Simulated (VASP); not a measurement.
Computed with PBE GGA, VASP's PBE PAW potentials (set 64) (plane waves; VASP).

Input for VASP

KPOINTS:
```
K-points
0
gamma
 6 6 6
0 0 0
```

INCAR:
```
SYSTEM  =  Li2S
PREC  =  Accurate; ENCUT  =  520; LREAL  =  F
LASPH  =  T
EDIFF  =  1E-6; NELM  =  100; ALGO  =  Normal
ISMEAR  =  0; SIGMA  =  0.05
GGA  =  PE
ISIF  =  2
LWAVE  =  F; LCHARG  =  F
```

### POSCAR
```
Li2S
1
    0.0000000000     2.9172000000     2.9172000000
    2.9172000000     0.0000000000     2.9172000000
    2.9172000000     2.9172000000     0.0000000000
Li S
2 1
Direct
  0.2500000000   0.2500000000   0.2500000000
  0.7500000000   0.7500000000   0.7500000000
  0.0000000000   0.0000000000   0.0000000000
```

POTCAR, in this order: Li_sv S (PBE.64 set). Program: vasp_std.

Output of the run:

### OSZICAR
```
       N       E                     dE             d eps       ncg     rms          rms(c)
DAV:   1     0.397988101855E+02    0.39799E+02   -0.56922E+03   320   0.118E+03
DAV:   2    -0.657958676552E+01   -0.46378E+02   -0.44075E+02   424   0.188E+02
DAV:   3    -0.119204935990E+02   -0.53409E+01   -0.53233E+01   536   0.555E+01
DAV:   4    -0.122802796020E+02   -0.35979E+00   -0.35931E+00   492   0.134E+01
DAV:   5    -0.122859375351E+02   -0.56579E-02   -0.56576E-02   504   0.171E+00    0.373E+00
DAV:   6    -0.119716943017E+02    0.31424E+00   -0.72674E-01   340   0.380E+00    0.282E+00
DAV:   7    -0.119587353117E+02    0.12959E-01   -0.18988E-01   444   0.217E+00    0.172E+00
DAV:   8    -0.119710307454E+02   -0.12295E-01   -0.36368E-02   418   0.132E+00    0.559E-01
DAV:   9    -0.119703012589E+02    0.72949E-03   -0.24625E-03   430   0.302E-01    0.248E-01
DAV:  10    -0.119710238530E+02   -0.72259E-03   -0.18550E-03   356   0.262E-01    0.139E-01
DAV:  11    -0.119710210574E+02    0.27957E-05   -0.88818E-05   458   0.759E-02    0.419E-02
DAV:  12    -0.119710298480E+02   -0.87906E-05   -0.11706E-05   354   0.255E-02    0.893E-03
DAV:  13    -0.119710294091E+02    0.43894E-06   -0.49463E-06   460   0.132E-02
   1 F= -.11971029E+02 E0= -.11971029E+02  d E =-.174448E-15
```

**OUTCAR**
```
------------------------ aborting loop because EDIFF is reached ----------------------------------------
  FORCE on cell =-STRESS in cart. coord.  units (eV):
  Direction    XX          YY          ZZ          XY          YZ          ZX
  --------------------------------------------------------------------------------------
  Total       -0.7635592     -0.7635592     -0.7635592     -0.0000000      0.0000000      0.0000000
  in kB      -24.6390903    -24.6390903    -24.6390903     -0.0000000      0.0000000      0.0000000
  external PRESSURE =     -24.6390903 kB  Pullay stress =       0.0000000 kB
  volume of cell :       49.65
      direct lattice vectors                 reciprocal lattice vectors
     0.000000000  2.917200000  2.917200000    -0.171397230  0.171397230  0.171397230
     2.917200000  0.000000000  2.917200000     0.171397230 -0.171397230  0.171397230
     2.917200000  2.917200000  0.000000000     0.171397230  0.171397230 -0.171397230
 POSITION                                       TOTAL-FORCE (eV/Angst)
 -----------------------------------------------------------------------------------
      1.45860      1.45860      1.45860         0.000000      0.000000      0.000000
      4.37580      4.37580      4.37580        -0.000000      0.000000     -0.000000
      0.00000      0.00000      0.00000        -0.000000     -0.000000     -0.000000
 -----------------------------------------------------------------------------------
    total drift:                                0.000000     -0.000000      0.000000
  FREE ENERGIE OF THE ION-ELECTRON SYSTEM (eV)
  ---------------------------------------------------
  free  energy   TOTEN  =       -11.9710294091 eV

  energy  without entropy=      -11.9710294091  energy(sigma->0) =      -11.97102941
```
(Selected blocks of OUTCAR.)

The compound is Li2S in the antifluorite structure. The cell was not relaxed at this level.
